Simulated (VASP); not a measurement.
Output of a VASP run:

File OSZICAR:
```
       N       E                     dE             d eps       ncg     rms          rms(c)
DAV:   1    -0.669048390892E+03   -0.66905E+03   -0.46560E-04  1032   0.346E-02    0.330E-02
RMM:   2    -0.669048321930E+03    0.68962E-04   -0.50125E-04   840   0.172E-02    0.182E-02
RMM:   3    -0.669048322780E+03   -0.84983E-06   -0.45174E-05   795   0.841E-03    0.768E-03
RMM:   4    -0.669048323925E+03   -0.11454E-05   -0.10438E-05   751   0.351E-03    0.638E-03
RMM:   5    -0.669048325215E+03   -0.12895E-05   -0.22851E-06   540   0.172E-03    0.341E-03
RMM:   6    -0.669048326780E+03   -0.15658E-05   -0.24826E-06   523   0.147E-03    0.146E-03
RMM:   7    -0.669048326829E+03   -0.48574E-07   -0.43263E-07   462   0.879E-04
   1 F= -.66904833E+03 E0= -.66904833E+03  d E =-.117185E-10
```

### OUTCAR
```
------------------------ aborting loop because EDIFF is reached ----------------------------------------
  FORCE on cell =-STRESS in cart. coord.  units (eV):
  Direction    XX          YY          ZZ          XY          YZ          ZX
  --------------------------------------------------------------------------------------
  Total       -3.3960509     -3.3960508     -0.4538398     -0.0000000      0.0000000      0.0000000
  in kB       -1.5671382     -1.5671381     -0.2094285     -0.0000000      0.0000000      0.0000000
  external PRESSURE =      -1.1145683 kB  Pullay stress =       0.0000000 kB
  volume of cell :     3471.98
      direct lattice vectors                 reciprocal lattice vectors
    12.991557450  0.000000000  0.000000000     0.076973065  0.044440420  0.000000000
    -6.495778725 11.251018716  0.000000000     0.000000000  0.088880841  0.000000000
     0.000000000  0.000000000 23.753325142     0.000000000  0.000000000  0.042099369
 POSITION                                       TOTAL-FORCE (eV/Angst)
 -----------------------------------------------------------------------------------
     -0.00001      1.87517      3.59921         0.000000      0.000000     -0.000478
      1.62395      0.93758     10.69707        -0.000000      0.000000      0.007852
     -1.62395      4.68793      3.59921         0.000000      0.000000     -0.000478
      0.00001      3.75034     10.69707         0.000000     -0.000000      0.007852
     -3.24790      7.50068      3.59921         0.000000      0.000000     -0.000478
     -1.62394      6.56309     10.69707         0.000000      0.000000      0.007852
     -4.87184     10.31344      3.59921         0.000000      0.000000     -0.000478
     -3.24788      9.37585     10.69707         0.000000      0.000000      0.007852
      3.24788      1.87517      3.59921         0.000000      0.000000     -0.000478
      4.87184      0.93758     10.69707         0.000000      0.000000      0.007852
      1.62394      4.68793      3.59921         0.000000     -0.000000     -0.000478
      3.24790      3.75034     10.69707         0.000000     -0.000000      0.007852
     -0.00001      7.50068      3.59921         0.000000      0.000000     -0.000478
      1.62395      6.56309     10.69707         0.000000      0.000000      0.007852
     -1.62395     10.31344      3.59921         0.000000     -0.000000     -0.000478
      0.00001      9.37585     10.69707         0.000000     -0.000000      0.007852
      6.49577      1.87517      3.59921         0.000000      0.000000     -0.000478
      8.11973      0.93758     10.69707         0.000000      0.000000      0.007852
      4.87183      4.68793      3.59921         0.000000     -0.000000     -0.000478
      6.49579      3.75034     10.69707         0.000000      0.000000      0.007852
      3.24788      7.50068      3.59921         0.000000      0.000000     -0.000478
      4.87184      6.56309     10.69707         0.000000     -0.000000      0.007852
      1.62394     10.31344      3.59921         0.000000      0.000000     -0.000478
      3.24790      9.37585     10.69707         0.000000      0.000000      0.007852
      9.74366      1.87517      3.59921         0.000000      0.000000     -0.000478
     11.36762      0.93758     10.69707         0.000000      0.000000      0.007852
      8.11972      4.68793      3.59921         0.000000      0.000000     -0.000478
      9.74367      3.75034     10.69707         0.000000      0.000000      0.007852
      6.49577      7.50068      3.59921         0.000000      0.000000     -0.000478
      8.11973      6.56309     10.69707         0.000000      0.000000      0.007852
      4.87183     10.31344      3.59921         0.000000      0.000000     -0.000478
      6.49579      9.37585     10.69707         0.000000     -0.000000      0.007852
     -0.00001      1.87517     12.38950         0.000000      0.000000      0.001168
     -0.00001      1.87517      9.00423         0.000000     -0.000000      0.005084
     -1.62395      4.68793     12.38950        -0.000000     -0.000000      0.001168
     -1.62395      4.68793      9.00423        -0.000000     -0.000000      0.005084
     -3.24790      7.50068     12.38950         0.000000     -0.000000      0.001168
     -3.24790      7.50068      9.00423         0.000000     -0.000000      0.005084
     -4.87184     10.31344     12.38950         0.000000     -0.000000      0.001168
     -4.87184     10.31344      9.00423        -0.000000      0.000000      0.005084
      3.24788      1.87517     12.38950         0.000000     -0.000000      0.001168
      3.24788      1.87517      9.00423        -0.000000      0.000000      0.005084
      1.62394      4.68793     12.38950        -0.000000     -0.000000      0.001168
      1.62394      4.68793      9.00423         0.000000      0.000000      0.005084
     -0.00001      7.50068     12.38950         0.000000     -0.000000      0.001168
     -0.00001      7.50068      9.00423         0.000000      0.000000      0.005084
     -1.62395     10.31344     12.38950         0.000000      0.000000      0.001168
     -1.62395     10.31344      9.00423         0.000000      0.000000      0.005084
      6.49577      1.87517     12.38950         0.000000     -0.000000      0.001168
      6.49577      1.87517      9.00423        -0.000000      0.000000      0.005084
      4.87183      4.68793     12.38950         0.000000      0.000000      0.001168
      4.87183      4.68793      9.00423        -0.000000      0.000000      0.005084
      3.24788      7.50068     12.38950         0.000000     -0.000000      0.001168
      3.24788      7.50068      9.00423         0.000000      0.000000      0.005084
      1.62394     10.31344     12.38950         0.000000      0.000000      0.001168
      1.62394     10.31344      9.00423         0.000000      0.000000      0.005084
...
```
(Selected blocks of OUTCAR.)

**POSCAR**
```
Mo32S32Se32
1
   12.9915574500     0.0000000000     0.0000000000
   -6.4957787248    11.2510187164     0.0000000000
    0.0000000000     0.0000000000    23.7533251423
Mo Se S
32 32 32
Direct
  0.0833330000   0.1666670000   0.1515244023
  0.1666670000   0.0833330000   0.4503398299
  0.0833330000   0.4166670000   0.1515244023
  0.1666670000   0.3333330000   0.4503398299
  0.0833330000   0.6666670000   0.1515244023
  0.1666670000   0.5833330000   0.4503398299
  0.0833330000   0.9166670000   0.1515244023
  0.1666670000   0.8333330000   0.4503398299
  0.3333330000   0.1666670000   0.1515244023
  0.4166670000   0.0833330000   0.4503398299
  0.3333330000   0.4166670000   0.1515244023
  0.4166670000   0.3333330000   0.4503398299
  0.3333330000   0.6666670000   0.1515244023
  0.4166670000   0.5833330000   0.4503398299
  0.3333330000   0.9166670000   0.1515244023
  0.4166670000   0.8333330000   0.4503398299
  0.5833330000   0.1666670000   0.1515244023
  0.6666670000   0.0833330000   0.4503398299
  0.5833330000   0.4166670000   0.1515244023
  0.6666670000   0.3333330000   0.4503398299
  0.5833330000   0.6666670000   0.1515244023
  0.6666670000   0.5833330000   0.4503398299
  0.5833330000   0.9166670000   0.1515244023
  0.6666670000   0.8333330000   0.4503398299
  0.8333330000   0.1666670000   0.1515244023
  0.9166670000   0.0833330000   0.4503398299
  0.8333330000   0.4166670000   0.1515244023
  0.9166670000   0.3333330000   0.4503398299
  0.8333330000   0.6666670000   0.1515244023
  0.9166670000   0.5833330000   0.4503398299
  0.8333330000   0.9166670000   0.1515244023
  0.9166670000   0.8333330000   0.4503398299
  0.0833330000   0.1666670000   0.5215901180
  0.0833330000   0.1666670000   0.3790722510
  0.0833330000   0.4166670000   0.5215901180
  0.0833330000   0.4166670000   0.3790722510
  0.0833330000   0.6666670000   0.5215901180
  0.0833330000   0.6666670000   0.3790722510
  0.0833330000   0.9166670000   0.5215901180
  0.0833330000   0.9166670000   0.3790722510
  0.3333330000   0.1666670000   0.5215901180
  0.3333330000   0.1666670000   0.3790722510
  0.3333330000   0.4166670000   0.5215901180
  0.3333330000   0.4166670000   0.3790722510
  0.3333330000   0.6666670000   0.5215901180
  0.3333330000   0.6666670000   0.3790722510
  0.3333330000   0.9166670000   0.5215901180
  0.3333330000   0.9166670000   0.3790722510
  0.5833330000   0.1666670000   0.5215901180
  0.5833330000   0.1666670000   0.3790722510
  0.5833330000   0.4166670000   0.5215901180
  0.5833330000   0.4166670000   0.3790722510
  0.5833330000   0.6666670000   0.5215901180
  0.5833330000   0.6666670000   0.3790722510
  0.5833330000   0.9166670000   0.5215901180
  0.5833330000   0.9166670000   0.3790722510
  0.8333330000   0.1666670000   0.5215901180
  0.8333330000   0.1666670000   0.3790722510
  0.8333330000   0.4166670000   0.5215901180
  0.8333330000   0.4166670000   0.3790722510
  0.8333330000   0.6666670000   0.5215901180
  0.8333330000   0.6666670000   0.3790722510
  0.8333330000   0.9166670000   0.5215901180
  0.8333330000   0.9166670000   0.3790722510
  0.1666670000   0.0833330000   0.0865996387
  0.1666670000   0.0833330000   0.2164737601
  0.1666670000   0.3333330000   0.0865996387
  0.1666670000   0.3333330000   0.2164737601
  0.1666670000   0.5833330000   0.0865996387
  0.1666670000   0.5833330000   0.2164737601
  0.1666670000   0.8333330000   0.0865996387
  0.1666670000   0.8333330000   0.2164737601
  0.4166670000   0.0833330000   0.0865996387
  0.4166670000   0.0833330000   0.2164737601
  0.4166670000   0.3333330000   0.0865996387
  0.4166670000   0.3333330000   0.2164737601
  0.4166670000   0.5833330000   0.0865996387
  0.4166670000   0.5833330000   0.2164737601
  0.4166670000   0.8333330000   0.0865996387
  0.4166670000   0.8333330000   0.2164737601
  0.6666670000   0.0833330000   0.0865996387
  0.6666670000   0.0833330000   0.2164737601
  0.6666670000   0.3333330000   0.0865996387
  0.6666670000   0.3333330000   0.2164737601
  0.6666670000   0.5833330000   0.0865996387
  0.6666670000   0.5833330000   0.2164737601
  0.6666670000   0.8333330000   0.0865996387
  0.6666670000   0.8333330000   0.2164737601
  0.9166670000   0.0833330000   0.0865996387
  0.9166670000   0.0833330000   0.2164737601
  0.9166670000   0.3333330000   0.0865996387
  0.9166670000   0.3333330000   0.2164737601
  0.9166670000   0.5833330000   0.0865996387
  0.9166670000   0.5833330000   0.2164737601
  0.9166670000   0.8333330000   0.0865996387
  0.9166670000   0.8333330000   0.2164737601
```

Reconstruct the remaining input files.

This is not unique; one that fits is the input of the run itself, PBE GGA, plane waves, VASP's PBE PAW potentials (set 64).

**INCAR**
```
LVHAR=.TRUE.
ALGO=Fast   ! Davidson, then RMM-DIIS
LCHARG=.FALSE.
LASPH=.TRUE.   ! aspherical one-centre terms
EDIFF=1E-6
NELMIN=4
LORBIT=11   ! lm-projected
GGA=PE   ! PBE
PREC=Normal
LWAVE=.FALSE.
ENCUT=400   ! plane-wave cut-off (eV)
LREAL=Auto   ! projection in real space or not
ISMEAR=0   ! Gaussian
LMAXMIX=4
SYSTEM=Mo32S32Se32
SIGMA=0.05   ! width (eV)
NELM=100   ! most electronic steps
SYMPREC=1E-4
```

File KPOINTS:
```
Automatic mesh
0
gamma
1 1 1
0 0 0
```

POTCAR, in this order: Mo Se S (PBE.64 set). Program: vasp_gam. Read from the step before: WAVECAR.

The supercell is sampled at Γ alone, which is coarse: total energies, pressure and levels can be off, energies of defects by several tenths of an eV.

The cell is a supercell, built from a database entry that may be metastable or hypothetical.
